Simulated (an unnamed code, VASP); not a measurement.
LaF2 in VASP and in the unnamed code

The input INCAR:

```
SYSTEM = LaF2
PREC = Accurate
ENCUT = 520
EDIFF = 1E-6
ISMEAR = 0
SIGMA = 0.1
LREAL = .FALSE.
LASPH = .TRUE.
NELM = 80
ALGO = Normal
ISIF = 2
LWAVE = .FALSE.
LCHARG = .FALSE.
GGA = PE
NBANDS = 20
```

The input KPOINTS:

```
Automatic mesh
0
G
  6 6 6
  0 0 0
```

File POSCAR:

```
LaF2
1.0
   -2.3411195700      2.5702319300      2.6266366200
    2.3411195700     -2.5702319300      2.6266366200
    2.3411195700      2.5702319300     -2.6266366200
La F
1 2
Direct
    0.5000000000      0.0000000000      0.5000000000
    0.8540963800      0.3540963800      0.5000000000
    0.1459036200      0.6459036200      0.5000000000
```

Input for the unnamed code:

```yaml
crystal:
  lattice:
    - [-2.34111957, 2.57023193, 2.62663662]
    - [2.34111957, -2.57023193, 2.62663662]
    - [2.34111957, 2.57023193, -2.62663662]
  atoms:
    - { symbol: La, position: [0.5, 0.0, 0.5] }
    - { symbol: F, position: [0.85409638, 0.35409638, 0.5] }
    - { symbol: F, position: [0.14590362, 0.64590362, 0.5] }
basis:
  ecutwfc: 420
kpoints:
  mp_grid: { grid: [6, 6, 6] }
hamiltonian:
  xc: pbe
scf:
  occupations: { method: gaussian, width: 0.1 }
  lower_state_search: "off"
output:
  forces: true
  stress: true
  eigenvalues: true
```

Alike in both runs: task single point; functional PBE; k mesh 6 × 6 × 6; occupations gaussian, width 0.1 eV; no spin polarisation.

|  | VASP | unnamed code |
| --- | --- | --- |
| version | VASP 6.6.1 | unnamed code |
| potentials or method | VASP PAW PBE potentials, release 64 (La, F) | scalar-relativistic, plane waves, PAW |
| plane-wave cutoff (eV) | 520 | 420 |
| valence electrons in the cell | 25 | 25 |

|  | VASP | unnamed code | unnamed code less VASP |
| --- | --- | --- | --- |
| gap on the k mesh at the Fermi level (eV) | none | none | - |
| rms of the force components (eV/Å) | 4.610 | 4.683 | +0.0730 |

Atom by atom the forces differ by 0.073 eV/Å (rms over components). A gap of «none» marks a metal or a gap that the smearing closes.

Caveats: an odd number of electrons without spin polarisation forces a metal; a magnetic or distorted state may lie lower. Spin-orbit coupling is left out, which matters for the levels of La.

Run times:

- unnamed code: 3.1 s of wall time on 1 thread of an Intel Xeon at 2.7 GHz, started by `dft run input.yaml --threads 1 --pin off --max-ram 2560MiB --backend cpu --events-out ev --progress --plain --runs-dir out`.

Each time is that of a single run on a host shared with other jobs, which can slow it. A run may also have computed things that aren't shown. The unnamed code was a development build.
